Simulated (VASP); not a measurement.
Level of theory: PW91 GGA, VASP's PBE PAW potentials (set 64) (plane waves; VASP).

Input for VASP

File POSCAR:
```
SnSe2
1.0
  1.9462854487  -3.3710655086   0.0000000000
  1.9462854487   3.3710655086   0.0000000000
  0.0000000000   0.0000000000   6.6983109633
Sn Se
1 2
Cartesian
  0.0000000000   0.0000000000   6.6983109633
  1.9462854487   1.1236907502   1.5902809495
  1.9462854487  -1.1236907502   5.1080300138
```

KPOINTS:
```
Automatic mesh
0
Gamma
6 6 3
```

### INCAR
```
ALGO  =  Normal
EDIFF  =  1E-6
EDIFFG  =  -0.02
ENCUT  =  520
GGA  =  91
IBRION  =  2
ISIF  =  3
ISMEAR  =  0
LASPH  =  T
LCHARG  =  F
LMAXMIX  =  4
LREAL  =  F
LWAVE  =  F
NELM  =  100
NSW  =  60
PREC  =  Accurate
SIGMA  =  0.05
SYSTEM  =  SnSe2
```

POTCAR, in this order: Sn_d Se (PBE.64 set). Program: vasp_std.

Without a dispersion term in the relaxation, distances and binding between the weakly bound layers, chains or molecules are unreliable, and so is what depends on them.

Task: Estimate the energy per atom (σ→0), volume per atom.

Result: 
The energy per atom (σ→0) is -3.973 eV/atom and the volume per atom is 29.20 Å³/atom.

### OSZICAR
```
...
   3 F= -.11919654E+02 E0= -.11919654E+02  d E =-.426178E-03
       N       E                     dE             d eps       ncg     rms          rms(c)
DAV:   1    -0.119205432543E+02   -0.88859E-03   -0.24720E-02   610   0.145E+00    0.134E-01
DAV:   2    -0.119200202046E+02    0.52305E-03   -0.14920E-03   705   0.496E-01    0.804E-02
DAV:   3    -0.119198104300E+02    0.20977E-03   -0.50754E-04   684   0.294E-01    0.222E-02
DAV:   4    -0.119198026721E+02    0.77579E-05   -0.58062E-05   695   0.733E-02    0.101E-02
DAV:   5    -0.119198019817E+02    0.69037E-06   -0.64683E-06   680   0.227E-02
   4 F= -.11919802E+02 E0= -.11919802E+02  d E =-.147902E-03
```

The compound is SnSe2 in the 1T layered structure. This run relaxes it. Symmetry was kept, so distortions that lower it aren't found. The start is the result of an earlier pass.
